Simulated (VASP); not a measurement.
Method: PBE GGA, VASP's PBE PAW potentials (set 64) (plane waves; VASP).

A VASP calculation is set up with these files.

POSCAR:
```
CrCuO2
5.5563120
  0.2652043298   0.1531159517   1.0000000000
 -0.2652043298   0.1531159517   1.0000000000
  0.0000000000  -0.3062317235   1.0000000000
Cu Cr O
1 1 2
Cartesian
  0.0000000000   0.0000000000   0.0000000000
  0.0000000000   0.0000000900   1.5000000000
  0.0000000000   0.0000000192   0.3198000000
 -0.0000000000   0.0000001608   2.6802000000
```

INCAR:
```
SYSTEM = CrCuO2
PREC = Accurate; ENCUT = 400; LREAL = .FALSE.
LASPH = .TRUE.
EDIFF = 1E-6; NELM = 100; ALGO = Normal
LMAXMIX = 4
ISMEAR = 0; SIGMA = 0.2
GGA = PE
MAGMOM = 0.0 3.0 2*0.0
ISPIN = 2
ISIF = 2
LWAVE = .FALSE.; LCHARG = .FALSE.; LORBIT = 11
```

### KPOINTS
```
Automatic
0
gamma
  7 7 7
```

POTCAR, in this order: Cu Cr_pv O (PBE.64 set). Program: vasp_std.

What VASP printed:

File OUTCAR:
```
 ion  position               nearest neighbor table
   1  0.000  0.000  0.000-   3 1.78   4 1.78
   2  0.500  0.500  0.500-   3 1.97   3 1.97   4 1.97   4 1.97   3 1.97   4 1.97
   3  0.107  0.107  0.107-   1 1.78   2 1.97   2 1.97   2 1.97
   4  0.893  0.893  0.893-   1 1.78   2 1.97   2 1.97   2 1.97
  LATTYP: Found a trigonal (rhomboedric) cell.
 ALAT       =     5.8110041127
 COS(alpha) =     0.8713936183
 Subroutine PRICEL returns:
 Original cell was already a primitive cell.
 Subroutine GETGRP returns: Found 12 space group operations
The static configuration has the point symmetry D_3d.
The dynamic configuration has the point symmetry D_3d.
The overall configuration has the point symmetry D_3d.
 Subroutine INISYM returns: Found 12 space group operations
 Subroutine IBZKPT returns following result:
 Found     44 irreducible k-points:

 Following reciprocal coordinates:
            Coordinates               Weight
  0.000000  0.000000  0.000000      1.000000
  0.142857 -0.000000 -0.000000      6.000000
  0.285714 -0.000000 -0.000000      6.000000
  0.428571 -0.000000 -0.000000      6.000000
  0.142857  0.142857 -0.000000      6.000000
  0.285714  0.142857 -0.000000     12.000000
  0.428571  0.142857 -0.000000     12.000000
 -0.428571  0.142857  0.000000     12.000000
 -0.285714  0.142857  0.000000     12.000000
 -0.142857  0.142857  0.000000      6.000000
  0.285714  0.285714 -0.000000      6.000000
  0.428571  0.285714 -0.000000     12.000000
 -0.428571  0.285714  0.000000     12.000000
 -0.285714  0.285714  0.000000      6.000000
  0.428571  0.428571 -0.000000      6.000000
 -0.428571  0.428571  0.000000      6.000000
  0.142857  0.142857  0.142857      2.000000
  0.285714  0.142857  0.142857      6.000000
  0.428571  0.142857  0.142857      6.000000
 -0.428571  0.142857  0.142857      6.000000
...
```

### OSZICAR
```
       N       E                     dE             d eps       ncg     rms          rms(c)
DAV:   1     0.318765575319E+03    0.31877E+03   -0.16739E+04  4320   0.174E+03
DAV:   2    -0.335112772426E+01   -0.32212E+03   -0.30577E+03  4371   0.432E+02
DAV:   3    -0.334658268846E+02   -0.30115E+02   -0.29370E+02  4805   0.142E+02
DAV:   4    -0.344358324760E+02   -0.97001E+00   -0.96844E+00  4745   0.267E+01
DAV:   5    -0.344808755202E+02   -0.45043E-01   -0.45030E-01  5780   0.561E+00    0.249E+01
DAV:   6    -0.301562362692E+02    0.43246E+01   -0.44788E+01  5876   0.117E+02    0.138E+01
DAV:   7    -0.287240070722E+02    0.14322E+01   -0.90825E+00  5547   0.101E+02    0.893E+00
DAV:   8    -0.288052633588E+02   -0.81256E-01   -0.12753E+00  4964   0.960E+00    0.535E+00
DAV:   9    -0.287887227859E+02    0.16541E-01   -0.21581E-01  6043   0.758E+00    0.157E+00
DAV:  10    -0.287711869965E+02    0.17536E-01   -0.70305E-02  5720   0.693E+00    0.420E-01
DAV:  11    -0.287704430664E+02    0.74393E-03   -0.82119E-03  6388   0.147E+00    0.126E-01
DAV:  12    -0.287705342902E+02   -0.91224E-04   -0.11282E-03  5934   0.513E-01    0.688E-02
DAV:  13    -0.287705641206E+02   -0.29830E-04   -0.24018E-04  6436   0.250E-01    0.457E-02
DAV:  14    -0.287705610542E+02    0.30665E-05   -0.54428E-05  5266   0.125E-01    0.107E-02
DAV:  15    -0.287705630807E+02   -0.20266E-05   -0.83035E-06  5724   0.601E-02    0.694E-03
DAV:  16    -0.287705632561E+02   -0.17531E-06   -0.28867E-06  3773   0.264E-02
   1 F= -.28770563E+02 E0= -.28770562E+02  d E =-.315742E-05  mag=     3.0000
```

### OUTCAR
```
------------------------ aborting loop because EDIFF is reached ----------------------------------------
  FORCE on cell =-STRESS in cart. coord.  units (eV):
  Direction    XX          YY          ZZ          XY          YZ          ZX
  --------------------------------------------------------------------------------------
  Total        1.2441636      1.2441652      5.0039121     -0.0000000      0.0000003     -0.0000000
  in kB       47.6953526     47.6954153    191.8263455     -0.0000000      0.0000115     -0.0000000
  external PRESSURE =      95.7390378 kB  Pullay stress =       0.0000000 kB
  volume of cell :       41.79
      direct lattice vectors                 reciprocal lattice vectors
     1.473558000  0.850760000  5.556312000     0.339314774  0.195903348  0.059991820
    -1.473558000  0.850760000  5.556312000    -0.339314774  0.195903348  0.059991820
     0.000000000 -1.701519000  5.556312000     0.000000000 -0.391806695  0.059991855
  FREE ENERGIE OF THE ION-ELECTRON SYSTEM (eV)
  ---------------------------------------------------
  free  energy   TOTEN  =       -28.7705632561 eV

  energy  without entropy=      -28.7705600986  energy(sigma->0) =      -28.77056168

 total charge

# of ion       s       p       d       tot
------------------------------------------
    1        0.473   0.386   9.227  10.086
    2        0.302   6.363   4.137  10.802
    3        1.580   3.544   0.000   5.124
    4        1.580   3.544   0.000   5.124
--------------------------------------------------
tot          3.935  13.838  13.364  31.137

 magnetization (x)

# of ion       s       p       d       tot
------------------------------------------
    1        0.020   0.010   0.005   0.035
    2        0.029   0.027   2.761   2.817
    3       -0.001   0.006   0.000   0.005
    4       -0.001   0.006   0.000   0.005
--------------------------------------------------
tot          0.047   0.050   2.766   2.862
```
(Selected blocks of OUTCAR.)

At this cut-off the stress carries a Pulay error, which pulls relaxed volumes low. The moments were started parallel, and other spin orders were not tried in this run.

The structure was generated: CrCuO2 was put into an ordered model structure, which need not be its known phase. The cell was not relaxed at this level, and its volume differs by -5.9 % from the start's.
